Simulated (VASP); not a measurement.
# Si (a cell with a defect) in VASP: a series of runs

Runs on Si (a cell with a defect). Level: PBE. Tasks: single point.

Everything below comes from runs of VASP 6.6.1. Logs are shortened: lines on timing, memory, paths and dates and some standing lists are left out, and cuts for length are marked.

## 1. The cell of the first run

The cell holds a defect, 17 atoms: a = 7.679 Å, b = 7.679 Å, c = 7.679 Å, α = 60.00°, β = 60.00°, γ = 60.00°.

## 2. Single point, PBE

The input, INCAR:

```
SYSTEM = Si
ALGO = Normal ; EDIFF = 1E-6
ENCUT = 520 ; GGA = PE
ISIF = 2 ; ISMEAR = 0
LASPH = .True. ; LCHARG = .True.
LELF = .True. ; LREAL = Auto
LVHAR = .True. ; LWAVE = .False.
NBANDS = 48 ; NELM = 80
PREC = Accurate ; SIGMA = 0.05
```

The input, KPOINTS:

```
k-points
0
Gamma
  2 2 2
  0 0 0
```

The input, POSCAR:

```
Si
1.0
    0.0000000000      5.4300000000      5.4300000000
    5.4300000000      0.0000000000      5.4300000000
    5.4300000000      5.4300000000      0.0000000000
Si
17
Direct
   -0.0137324125      0.0074379374      0.0032712707
    0.1263996317      0.1327788214      0.1089042357
    0.0748117864     -0.0248337017      0.4753228361
    0.1281613260      0.1318957643      0.6319977901
   -0.0144589319      0.5038178637      0.0036195212
    0.0923452118      0.6359354512      0.1361627072
   -0.0134707182      0.5031373849      0.5075508287
    0.1270925414      0.6086406077      0.6325820442
    0.4998172192      0.0211682320     -0.0385860958
    0.6142335175      0.1376672192      0.1236198895
    0.5024150092      0.0161838858      0.5179538674
    0.6921070902      0.1023892265      0.6022194291
    0.4658377532      0.5115410681      0.0119084715
    0.6135328729      0.6250903315      0.1248015654
    0.5007062615      0.4619263352      0.5212307551
    0.6145788214      0.6233484346      0.6379154696
    0.4945923573      0.8351059853      0.3340643646
```

Potentials or basis: VASP PAW PBE potentials, release 64 (Si).

Run with:

```sh
$ cat potpaw_PBE.64/Si/POTCAR > POTCAR
$ mpirun -np 1 vasp_std > vasp.out
```

OUTCAR:

```text
SYSTEM = Si
   EDIFF = 1E-6
   ENCUT = 520
   GGA = PE
   ISIF = 2
   ISMEAR = 0
   LASPH = .True.
   LREAL = Auto
   NELM = 80
   PREC = Accurate

 ion  position               nearest neighbor table
   1  0.986  0.007  0.003-   2 2.33   4 2.33   6 2.33  10 2.33
   2  0.126  0.133  0.109-   5 2.33   1 2.33   3 2.34   9 2.35
   3  0.075  0.975  0.475-   8 2.34   4 2.34   2 2.34  12 2.40  17 2.63
   4  0.128  0.132  0.632-   7 2.33   1 2.33   3 2.34  11 2.35
   5  0.986  0.504  0.004-   2 2.33   8 2.33   6 2.33  14 2.33
   6  0.092  0.636  0.136-   7 2.33   5 2.33   1 2.33  13 2.34
   7  0.987  0.503  0.508-   8 2.33   6 2.33   4 2.33  16 2.33
   8  0.127  0.609  0.633-   5 2.33   7 2.33   3 2.34  15 2.35
   9  0.500  0.021  0.961-  12 2.30   2 2.35  17 2.47  10 2.47  14 2.49
  10  0.614  0.138  0.124-   1 2.33  13 2.35  17 2.40   9 2.47  11 2.48
  11  0.502  0.016  0.518-  12 2.31   4 2.35  17 2.46  16 2.47  10 2.48
  12  0.692  0.102  0.602-   9 2.30  15 2.30  11 2.31   3 2.40
  13  0.466  0.512  0.012-   6 2.34  10 2.35  16 2.35  14 2.35
  14  0.614  0.625  0.125-   5 2.33  13 2.35  17 2.38   9 2.49  15 2.49
  15  0.501  0.462  0.521-  12 2.30   8 2.35  16 2.47  17 2.47  14 2.49
  16  0.615  0.623  0.638-   7 2.33  13 2.35  17 2.41  15 2.47  11 2.47
  17  0.495  0.835  0.334-  14 2.38  10 2.40  16 2.41  11 2.46   9 2.47  15 2.47   3 2.63

  LATTYP: Found a face centered cubic cell.
 ALAT       =    10.8600000000

  Lattice vectors:

 A1 = (   0.0000000000,   5.4300000000,   5.4300000000)
 A2 = (   5.4300000000,   0.0000000000,   5.4300000000)
 A3 = (   5.4300000000,   5.4300000000,   0.0000000000)

Analysis of symmetry for initial positions (statically):
=====================================================================
 Subroutine PRICEL returns:
 Original cell was already a primitive cell.

 Routine SETGRP: Setting up the symmetry group for a
 face centered cubic supercell.

 Subroutine GETGRP returns: Found  1 space group operations
 (whereof  1 operations were pure point group operations)
 out of a pool of 48 trial point group operations.

The static configuration has the point symmetry C_1 .

Analysis of symmetry for dynamics (positions and initial velocities):
=====================================================================
 Subroutine PRICEL returns:
 Original cell was already a primitive cell.

 Routine SETGRP: Setting up the symmetry group for a
 face centered cubic supercell.

 Subroutine GETGRP returns: Found  1 space group operations
 (whereof  1 operations were pure point group operations)
 out of a pool of 48 trial point group operations.

The dynamic configuration has the point symmetry C_1 .

 Subroutine INISYM returns: Found  1 space group operations
 (whereof  1 operations are pure point group operations),
 and found     1 'primitive' translations

----------------------------------------------------------------------------------------

                                     Primitive cell

  volume of cell :     320.2060

  direct lattice vectors                    reciprocal lattice vectors
     0.000000000  5.430000000  5.430000000    -0.092081031  0.092081031  0.092081031
     5.430000000  0.000000000  5.430000000     0.092081031 -0.092081031  0.092081031
     5.430000000  5.430000000  0.000000000     0.092081031  0.092081031 -0.092081031

  length of vectors
     7.679179644  7.679179644  7.679179644     0.159489025  0.159489025  0.159489025

  position of ions in fractional coordinates (direct lattice)
     0.986267588  0.007437937  0.003271271
     0.126399632  0.132778821  0.108904236
     0.074811786  0.975166298  0.475322836
     0.128161326  0.131895764  0.631997790
     0.985541068  0.503817864  0.003619521
     0.092345212  0.635935451  0.136162707
[... 9 lines left out ...]
     0.614578821  0.623348435  0.637915470
     0.494592357  0.835105985  0.334064365

  ion indices of the primitive-cell ions
   primitive index   ion index
                 1           1
                 2           2
                 3           3
                 4           4
                 5           5
                 6           6
[... 9 lines left out ...]
                16          16
                17          17

----------------------------------------------------------------------------------------

 KPOINTS: k-points

Automatic generation of k-mesh.
 Grid dimensions read from file:
 generate k-points for:    2    2    2

 Generating k-lattice:

  Cartesian coordinates                     Fractional coordinates (reciprocal lattice)
    -0.046040516  0.046040516  0.046040516     0.500000000  0.000000000  0.000000000
     0.046040516 -0.046040516  0.046040516     0.000000000  0.500000000  0.000000000
     0.046040516  0.046040516 -0.046040516     0.000000000  0.000000000  0.500000000

  Length of vectors
     0.079744512  0.079744512  0.079744512

  Shift w.r.t. Gamma in fractional coordinates (k-lattice)
     0.000000000  0.000000000  0.000000000

 Subroutine IBZKPT returns following result:
 ===========================================

 Found      8 irreducible k-points:

 Following reciprocal coordinates:
            Coordinates               Weight
  0.000000  0.000000  0.000000      1.000000
  0.500000  0.000000  0.000000      1.000000
  0.000000  0.500000  0.000000      1.000000
  0.000000  0.000000  0.500000      1.000000
  0.500000  0.500000  0.500000      1.000000
  0.500000  0.500000  0.000000      1.000000
  0.000000  0.500000  0.500000      1.000000
  0.500000  0.000000  0.500000      1.000000
   k-points           NKPTS =      8   k-points in BZ     NKDIM =      8   number of bands    NBANDS=     48
   number of dos      NEDOS =    301   number of ions     NIONS =     17
   total plane-waves  NPLWV = 216000
   dimension x,y,z NGX =    60 NGY =   60 NGZ =   60
   dimension x,y,z NGXF=   120 NGYF=  120 NGZF=  120
   ions per type =              17
   NGX,Y,Z   is equivalent  to a cutoff of  12.99, 12.99, 12.99 a.u.
   NGXF,Y,Z  is equivalent  to a cutoff of  25.98, 25.98, 25.98 a.u.
 SYSTEM =  Si
   PREC   = accura    normal or accurate (medium, high low for compatibility)
   ISTART =      0    job   : 0-new  1-cont  2-samecut
   ICHARG =      2    charge: 1-file 2-atom 10-const
   ISPIN  =      1    spin polarized calculation?
   LNONCOLLINEAR =      F non collinear calculations
   LSORBIT =      F    spin-orbit coupling
   LASPH  =      T    aspherical Exc in radial PAW
   ENCUT  =  520.0 eV  38.22 Ry    6.18 a.u.  14.28 14.28 14.28*2*pi/ulx,y,z
   NELM   =     80;   NELMIN=  2; NELMDL= -5     # of ELM steps
   EDIFF  = 0.1E-05   stopping-criterion for ELM
   LREAL  =      T    real-space projection
   EDIFFG = 0.1E-04   stopping-criterion for IOM
   NSW    =      0    number of steps for IOM
   IBRION =     -1    ionic relax: 0-MD 1-quasi-New 2-CG
   NFREE  =      0    steps in history (QN), initial steepest desc. (CG)
   ISIF   =      2    stress and relaxation
   ISYM   =      2    0-nonsym 1-usesym 2-fastsym
   POTIM  = 0.5000    time-step for ionic-motion
   TEBEG  =    0.0;   TEEND  =   0.0 temperature during run
   PSTRESS=    0.0 pullay stress
   NELECT =      68.0000    total number of electrons
   NUPDOWN=      -1.0000    fix difference up-down
   EMIN   =  10.00;   EMAX   =-10.00  energy-range for DOS
   EFERMI =   0.00;   METHOD = LEGACY
   ISMEAR =     0;   SIGMA  =   0.05  broadening in eV -4-tet -1-fermi 0-gaus
   EFERMI_NEDOS =   21; number of points for ismear=-14 and -15
   IALGO  =     38    algorithm
   IMIX   =      4    mixing-type and parameters
     AMIX     =   0.40;   BMIX     =  1.00
     AMIX_MAG =   1.60;   BMIX_MAG =  1.00
  volume/ion in A,a.u.               =      18.84       127.11
  Fermi-wavevector in a.u.,A,eV,Ry     =   0.976715  1.845724 12.979587  0.953973
  Thomas-Fermi vector in A             =   2.107356
   LORBIT       =      0    0 simple, 1 ext, 2 COOP (PROOUT), +10 PAW based schemes
   GGA     = PE    functional components
   LHFCALC =     F    Hartree Fock is set to
   AEXX    =    0.0000 exact exchange contribution
   IVDW    =     0    specifies the selected vdW correction
   LEPSILON=     F    determine dielectric tensor
   LRPA    =     F    only Hartree local field effects (RPA)
 non-spin polarized calculation
 Gauss-broadening in eV      SIGMA  =   0.05
  energy-cutoff  :      520.00
  volume of cell :      320.21
 maximum number of plane-waves:      8646
 NGX is ok and might be reduce to    60
   NGX = 29   NGY = 29   NGZ = 29

 number of electron      68.0000000 magnetization

 Free energy of the ion-electron system (eV)
  ---------------------------------------------------
  ext. energy  EPLUGINS =         0.00000000
  ---------------------------------------------------
  free energy    TOTEN  =       -87.71486829 eV

  energy without entropy =      -87.70030897  energy(sigma->0) =      -87.70758863

 E-fermi :   6.7655     XC(G=0):  -9.6956

 val. band max:        6.7548282047   @ k =   0.0000   0.0000   0.0000
 cond. band min:       6.7676270598   @ k =   0.0000   0.5000   0.5000
 fundamental gap:      0.0127988551
 Fermi energy:         6.7654544388

 k-point     1 :       0.0000    0.0000    0.0000
  band No.  band energies     occupation
      1      -6.2304      2.00000
      2      -3.8617      2.00000
      3      -3.6049      2.00000
      4      -3.5910      2.00000
      5      -3.3958      2.00000
      6      -2.7054      2.00000
[... 38 lines left out ...]
     45       8.4687      0.00000
     46       8.8843      0.00000

 k-point     2 :       0.5000    0.0000    0.0000
  band No.  band energies     occupation
      1      -5.8316      2.00000
      2      -4.8715      2.00000
      3      -3.4392      2.00000
      4      -3.3711      2.00000
      5      -3.3551      2.00000
      6      -3.0096      2.00000
[... 286 lines left out ...]
 k-point     8 :       0.5000    0.0000    0.5000
  band No.  band energies     occupation
      1      -5.6315      2.00000
      2      -4.7114      2.00000
      3      -4.0506      2.00000
      4      -3.8467      2.00000
      5      -3.7960      2.00000
      6      -3.6226      2.00000
[... 38 lines left out ...]
     45      10.2751      0.00000
     46      10.4042      0.00000
 [bands above 46 left out]

------------------------ aborting loop because EDIFF is reached ----------------------------------------

  FORCE on cell =-STRESS in cart. coord.  units (eV):
  Direction    XX          YY          ZZ          XY          YZ          ZX
  --------------------------------------------------------------------------------------
  -------------------------------------------------------------------------------------
  Total        8.8099093      8.6938769      8.7352898      0.9496164     -0.8737376      0.9784938
  in kB       44.0811116     43.5005337     43.7077463      4.7514845     -4.3718183      4.8959748
  external PRESSURE =      43.7631305 kB  Pullay stress =       0.0000000 kB

 VOLUME and BASIS-vectors are now :
 -----------------------------------------------------------------------------
  energy-cutoff  :      520.00
  volume of cell :      320.21
      direct lattice vectors                 reciprocal lattice vectors
     0.000000000  5.430000000  5.430000000    -0.092081031  0.092081031  0.092081031
     5.430000000  0.000000000  5.430000000     0.092081031 -0.092081031  0.092081031
     5.430000000  5.430000000  0.000000000     0.092081031  0.092081031 -0.092081031

 POSITION                                       TOTAL-FORCE (eV/Angst)
 -----------------------------------------------------------------------------------
      0.05815      5.37320      5.39582        -0.017341      0.011953     -0.007582
      1.31234      1.27770      1.40734         0.006559     -0.023574     -0.000108
      7.87616      2.98723      5.70138         0.002985     -0.008016     -0.003729
      4.14794      4.12766      1.41211         0.010985      0.007606     -0.004331
      2.75539      5.37114      8.08722         0.009525      0.014985      0.011020
      4.19249      1.24080      3.95456        -0.025484      0.007065      0.021096
[... 9 lines left out ...]
      6.84866      6.80104      6.72195         0.022322      0.012410     -0.005562
      6.34859      4.49961      7.22026         0.033055     -0.026842     -0.042088
 -----------------------------------------------------------------------------------
    total drift:                               -0.005469     -0.004243     -0.001110

  FREE ENERGIE OF THE ION-ELECTRON SYSTEM (eV)
  ---------------------------------------------------
  free  energy   TOTEN  =       -87.7148682899 eV

  energy  without entropy=      -87.7003089744  energy(sigma->0) =      -87.70758863
```

Run time: 2.5 min. Hardware: 1 thread of Intel Xeon Platinum 8375C at 2.90GHz (Ice Lake), shared host; peak memory 0.47 GiB.

Results:

```
Free energy            : -87.7149 eV
Pressure               : 4.4 GPa
Largest force          : 0.060 eV/Å
Band gap on the k mesh : zero (band 34 reaches 6.77 eV, above the bottom of band 35 at 6.70 eV)
```

Forces on the atoms (eV/Å):
```
Si  -0.017  0.012 -0.008
Si   0.007 -0.024  0.000
Si   0.003 -0.008 -0.004
Si   0.011  0.008 -0.004
Si   0.010  0.015  0.011
Si  -0.025  0.007  0.021
Si  -0.020 -0.005  0.012
Si   0.011  0.006 -0.018
Si  -0.024  0.014  0.003
Si   0.016  0.009  0.014
Si   0.010 -0.002  0.016
Si   0.002  0.003  0.002
Si   0.008 -0.010 -0.002
Si  -0.017  0.000 -0.011
Si  -0.029 -0.010  0.015
Si   0.022  0.012 -0.006
Si   0.033 -0.027 -0.042
```

Stress tensor (GPa, compression positive):
```
 4.41  0.48  0.49
 0.48  4.35 -0.44
 0.49 -0.44  4.37
```

Levels at points of the mesh, in eV from the Fermi level:
| k point | band 30 | band 31 | band 32 | band 33 | band 34 | band 35 | band 36 | band 37 | band 38 | band 39 |
| --- | --- | --- | --- | --- | --- | --- | --- | --- | --- | --- |
| (0.00, 0.00, 0.00) | -1.44 | -1.15 | -0.70 | -0.68 | -0.48 | -0.07 | -0.01 | 0.29 | 0.29 | 0.80 |
| (0.50, 0.00, 0.00) | -1.37 | -1.34 | -1.29 | -1.28 | -0.24 | 0.36 | 0.42 | 1.22 | 1.22 | 1.23 |
| (0.00, 0.50, 0.00) | -1.45 | -1.37 | -1.34 | -0.85 | -0.17 | 0.22 | 0.70 | 0.94 | 1.08 | 1.34 |
| (0.00, 0.00, 0.50) | -1.45 | -1.38 | -1.34 | -0.86 | -0.16 | 0.22 | 0.70 | 0.93 | 1.08 | 1.34 |
| (0.50, 0.50, 0.50) | -1.45 | -1.36 | -1.34 | -0.84 | -0.20 | 0.23 | 0.70 | 0.96 | 1.08 | 1.33 |
| (0.50, 0.50, 0.00) | -1.92 | -1.88 | -1.69 | -0.73 | 0.00 | 0.40 | 1.33 | 1.49 | 1.60 | 1.93 |
| (0.00, 0.50, 0.50) | -1.92 | -1.87 | -1.71 | -0.75 | 0.00 | 0.40 | 1.33 | 1.49 | 1.59 | 1.94 |
| (0.50, 0.00, 0.50) | -1.92 | -1.88 | -1.69 | -0.72 | 0.00 | 0.40 | 1.33 | 1.49 | 1.60 | 1.92 |

Caveat: the k points lie up to 0.50 Å⁻¹ apart.

## 3. Single point, PBE

The input, INCAR:

```
SYSTEM = Si
ALGO     = Normal         ! electronic algorithm
EDIFF    = 1E-6           ! SCF threshold, eV
ENCUT    = 520            ! plane-wave cutoff, eV
GGA      = PE             ! functional
ISIF     = 2              ! what is computed and relaxed
ISMEAR   = 0              ! smearing method
LASPH    = .True.         ! aspherical terms in the spheres
LCHARG   = .False.        ! write CHGCAR
LREAL    = Auto         
LWAVE    = .False.        ! write WAVECAR
NBANDS   = 48             ! bands
NELM     = 60             ! most SCF steps
PREC     = Accurate       ! precision mode
SIGMA    = 0.05           ! smearing width, eV
```

KPOINTS is that of step 2.

The input, POSCAR:

```
Si
1.0
    0.0000000000      5.4300000000      5.4300000000
    5.4300000000      0.0000000000      5.4300000000
    5.4300000000      5.4300000000      0.0000000000
Si
17
Direct
   -0.0080463168      0.0058630755      0.0008284530
    0.1255051565      0.1302572744      0.1149810313
    0.0371445672     -0.0122801105      0.4877758748
    0.1279536832      0.1288916206      0.6289334254
   -0.0088114180      0.5021850829      0.0017023941
    0.1036472376      0.6323505525      0.1326708103
   -0.0077284530      0.5007833333      0.5060584715
    0.1263767956      0.6148476980      0.6298769797
    0.5043832413      0.0094033149     -0.0211569061
    0.6200989871      0.1372365562      0.1213608656
    0.5065542357      0.0066153775      0.5073984346
    0.6654440147      0.1114856354      0.6111832413
    0.4771732044      0.5078501842      0.0078787293
    0.6193611418      0.6222902394      0.1221329650
    0.5050848066      0.4790684162      0.5092752302
    0.6205164825      0.6210827808      0.6373748619
    0.4277534991      0.8573321363      0.3569706262
```

Potentials or basis: VASP PAW PBE potentials, release 64 (Si).

Run with:

```sh
$ cat potpaw_PBE.64/Si/POTCAR > POTCAR
$ mpirun -np 1 vasp_std > vasp.out
```

Run time: 2.4 min. Hardware: 1 thread of Intel Xeon Platinum 8375C at 2.90GHz (Ice Lake), shared host; peak memory 0.47 GiB.

It converged, with:

| Quantity | Value |
| --- | --- |
| Free energy | -87.8755 eV |
| Pressure | 5.0 GPa |
| Largest force | 0.287 eV/Å |
| Band gap on the k mesh | zero (band 34 reaches 6.90 eV, above the bottom of band 35 at 6.76 eV) |

Forces in eV/Å, atoms in the order of the input:
```
Si  -0.003  0.025  0.041
Si   0.002  0.042  0.002
Si   0.108 -0.119 -0.110
Si  -0.043 -0.007 -0.018
Si  -0.039  0.020  0.008
Si  -0.051  0.025  0.041
Si  -0.012  0.041  0.021
Si   0.016  0.002  0.041
Si   0.006  0.107 -0.026
Si  -0.026  0.023  0.022
Si  -0.095 -0.018 -0.004
Si   0.065 -0.044 -0.054
Si  -0.040  0.055  0.050
Si  -0.026  0.025  0.026
Si  -0.004 -0.031  0.107
Si  -0.019  0.025  0.018
Si   0.162 -0.171 -0.165
```

Stress tensor (GPa, compression positive):
```
 5.06  0.25  0.24
 0.25  4.98 -0.26
 0.24 -0.26  5.00
```

Levels at points of the mesh, in eV from the Fermi level:
```csv
k point,band 31,band 32,band 33,band 34,band 35,band 36,band 37,band 38
"(0.00, 0.00, 0.00)",-0.84,-0.79,-0.78,-0.46,-0.12,-0.12,0.10,0.11
"(0.50, 0.00, 0.00)",-1.54,-1.39,-1.39,-0.35,0.41,0.44,1.05,1.06
"(0.00, 0.50, 0.00)",-1.46,-1.43,-1.21,-0.23,0.28,0.77,0.81,0.91
"(0.00, 0.00, 0.50)",-1.46,-1.43,-1.21,-0.23,0.28,0.76,0.82,0.91
"(0.50, 0.50, 0.50)",-1.45,-1.43,-1.20,-0.23,0.27,0.77,0.81,0.91
"(0.50, 0.50, 0.00)",-1.99,-1.84,-0.92,0.01,0.56,1.10,1.20,1.24
"(0.00, 0.50, 0.50)",-1.99,-1.84,-0.93,0.02,0.56,1.10,1.21,1.24
"(0.50, 0.00, 0.50)",-1.99,-1.84,-0.92,0.01,0.56,1.10,1.21,1.24
```

Caveat: the k points lie up to 0.50 Å⁻¹ apart.
